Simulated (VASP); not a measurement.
Output of a VASP run:

File OSZICAR:
```
       N       E                     dE             d eps       ncg     rms          rms(c)
DAV:   1     0.477134727820E+03    0.47713E+03   -0.20714E+04  2080   0.198E+03
DAV:   2     0.228931558267E+02   -0.45424E+03   -0.43815E+03  2226   0.512E+02
DAV:   3    -0.396658912573E+02   -0.62559E+02   -0.60520E+02  2484   0.196E+02
DAV:   4    -0.428540134068E+02   -0.31881E+01   -0.31019E+01  2360   0.455E+01
DAV:   5    -0.429442464147E+02   -0.90233E-01   -0.90148E-01  2534   0.788E+00    0.307E+01
DAV:   6    -0.499920417363E+02   -0.70478E+01   -0.21678E+02  2628   0.131E+02    0.632E+01
DAV:   7    -0.343323350722E+02    0.15660E+02   -0.46890E+01  2384   0.136E+02    0.790E+00
DAV:   8    -0.345497566826E+02   -0.21742E+00   -0.52358E+00  2326   0.150E+01    0.525E+00
DAV:   9    -0.345314078429E+02    0.18349E-01   -0.29344E-01  2964   0.695E+00    0.218E+00
DAV:  10    -0.345297038067E+02    0.17040E-02   -0.41687E-02  2544   0.218E+00    0.118E+00
DAV:  11    -0.345270166869E+02    0.26871E-02   -0.69798E-03  2732   0.133E+00    0.532E-01
DAV:  12    -0.345268762280E+02    0.14046E-03   -0.83669E-04  2428   0.367E-01    0.216E-01
DAV:  13    -0.345267715147E+02    0.10471E-03   -0.33426E-04  2290   0.321E-01    0.103E-01
DAV:  14    -0.345267476498E+02    0.23865E-04   -0.58933E-05  2872   0.657E-02    0.459E-02
DAV:  15    -0.345267420981E+02    0.55516E-05   -0.26488E-05  2928   0.598E-02    0.778E-03
DAV:  16    -0.345267423808E+02   -0.28268E-06   -0.19672E-06  1450   0.127E-02
   1 F= -.34526742E+02 E0= -.34526001E+02  d E =-.345267E+02  mag=     2.8506
       N       E                     dE             d eps       ncg     rms          rms(c)
DAV:   1    -0.346667579301E+02   -0.14002E+00   -0.39436E+00  2594   0.251E+01    0.275E+00
DAV:   2    -0.345462566430E+02    0.12050E+00   -0.47048E-01  2484   0.818E+00    0.153E+00
DAV:   3    -0.345329724511E+02    0.13284E-01   -0.88182E-02  2302   0.540E+00    0.128E+00
DAV:   4    -0.345274928352E+02    0.54796E-02   -0.19137E-02  2388   0.279E+00    0.257E-01
DAV:   5    -0.345269852611E+02    0.50757E-03   -0.29126E-03  2532   0.612E-01    0.939E-02
DAV:   6    -0.345269884651E+02   -0.32039E-05   -0.20555E-04  2606   0.182E-01    0.525E-02
DAV:   7    -0.345269805864E+02    0.78786E-05   -0.72471E-05  2314   0.998E-02    0.161E-02
DAV:   8    -0.345269790729E+02    0.15135E-05   -0.15136E-05  2442   0.293E-02    0.608E-03
DAV:   9    -0.345269787918E+02    0.28112E-06   -0.14451E-06  1168   0.154E-02
   2 F= -.34526979E+02 E0= -.34525944E+02  d E =-.236411E-03  mag=     2.9052
       N       E                     dE             d eps       ncg     rms          rms(c)
DAV:   1    -0.345655653273E+02   -0.38586E-01   -0.98550E-01  2586   0.123E+01    0.140E+00
DAV:   2    -0.345343172546E+02    0.31248E-01   -0.11065E-01  2460   0.361E+00    0.653E-01
DAV:   3    -0.345311328260E+02    0.31844E-02   -0.12869E-02  2396   0.190E+00    0.515E-01
DAV:   4    -0.345304672512E+02    0.66557E-03   -0.29724E-03  2528   0.101E+00    0.120E-01
DAV:   5    -0.345303783912E+02    0.88860E-04   -0.52609E-04  2614   0.339E-01    0.440E-02
DAV:   6    -0.345303852676E+02   -0.68763E-05   -0.48922E-05  2740   0.955E-02    0.230E-02
DAV:   7    -0.345303901507E+02   -0.48832E-05   -0.18681E-05  2232   0.345E-02    0.476E-03
DAV:   8    -0.345303901858E+02   -0.35107E-07   -0.88724E-07  1124   0.106E-02
   3 F= -.34530390E+02 E0= -.34529497E+02  d E =-.364781E-02  mag=     2.8585
```

**OUTCAR**
```
------------------------ aborting loop because EDIFF is reached ----------------------------------------
  FORCE on cell =-STRESS in cart. coord.  units (eV):
  Direction    XX          YY          ZZ          XY          YZ          ZX
  --------------------------------------------------------------------------------------
  Total       -0.0051930     -0.0051930     -0.0051930     -0.0000000      0.0000000     -0.0000000
  in kB       -0.1509128     -0.1509128     -0.1509128     -0.0000000      0.0000000     -0.0000000
  external PRESSURE =      -0.1509128 kB  Pullay stress =       0.0000000 kB
  volume of cell :       55.13
      direct lattice vectors                 reciprocal lattice vectors
     3.805991114 -0.000000000  0.000000000     0.262743651 -0.000000000  0.000000000
     0.000000000  3.805991114  0.000000000     0.000000000  0.262743651 -0.000000000
    -0.000000000  0.000000000  3.805991114    -0.000000000 -0.000000000  0.262743651
  FREE ENERGIE OF THE ION-ELECTRON SYSTEM (eV)
  ---------------------------------------------------
  free  energy   TOTEN  =       -34.5303901858 eV

  energy  without entropy=      -34.5277095801  energy(sigma->0) =      -34.52949665

 total charge

# of ion       s       p       d       tot
------------------------------------------
    1        1.663   0.727   9.984  12.374
    2        0.433   0.713   6.231   7.377
    3        1.575   3.395   0.000   4.970
    4        1.575   3.395   0.000   4.970
    5        1.575   3.395   0.000   4.970
--------------------------------------------------
tot          6.822  11.623  16.215  34.661

 magnetization (x)

# of ion       s       p       d       tot
------------------------------------------
    1        0.002  -0.001   0.001   0.002
    2        0.015   0.020   2.521   2.555
    3        0.009   0.060   0.000   0.070
    4        0.009   0.060   0.000   0.070
    5        0.009   0.060   0.000   0.070
--------------------------------------------------
tot          0.045   0.200   2.522   2.766

 reached required accuracy - stopping structural energy minimisation
```
(Selected blocks of OUTCAR.)

**POSCAR**
```
FeBiO3
1
    3.7930470000     0.0000000000     0.0000000000
    0.0000000000     3.7930470000     0.0000000000
    0.0000000000     0.0000000000     3.7930470000
Bi Fe O
1 1 3
Direct
  0.0000000000   0.0000000000   0.0000000000
  0.5000000000   0.5000000000   0.5000000000
  0.0000000000   0.5000000000   0.5000000000
  0.5000000000   0.5000000000   0.0000000000
  0.5000000000   0.0000000000   0.5000000000
```

Task: Write an INCAR and KPOINTS that could have produced this output.

Result: This is not unique; one that fits is the input of the run itself, PBEsol GGA, plane waves, VASP's PBE PAW potentials (set 64).

**KPOINTS**
```
Automatic
0
G
 7 7 7
```

### INCAR
```
LREAL  =  .FALSE.   ! projection in real space or not
NELM  =  100
ENCUT  =  520   ! plane-wave cut-off (eV)
LCHARG  =  .FALSE.
NSW  =  60   ! most ionic steps
LORBIT  =  10
PREC  =  Accurate
LMAXMIX  =  4   ! l cut-off of mixed one-centre charges
GGA  =  PS
ISPIN  =  2   ! spin-polarised
LWAVE  =  .FALSE.
EDIFFG  =  -0.02   ! ionic stop
MAGMOM  =  0.0 4.0 3*0.0
ISIF  =  3   ! ions, shape and volume
SIGMA  =  0.1
ISMEAR  =  1   ! Methfessel-Paxton
IBRION  =  2   ! conjugate gradients
LASPH  =  .TRUE.   ! aspherical one-centre terms
SYSTEM  =  FeBiO3
EDIFF  =  1E-6   ! SCF stop (eV)
ALGO  =  Normal   ! blocked Davidson
```

POTCAR, in this order: Bi_d Fe O (PBE.64 set). Program: vasp_std.

The moments were started parallel, and other spin orders were not tried in this run.

The structure was generated: FeBiO3 was put into the cubic-perovskite type (Pm-3m), which need not be its known phase. This run relaxes it. Symmetry was kept, so distortions that lower it aren't found. The start is the result of an earlier pass.
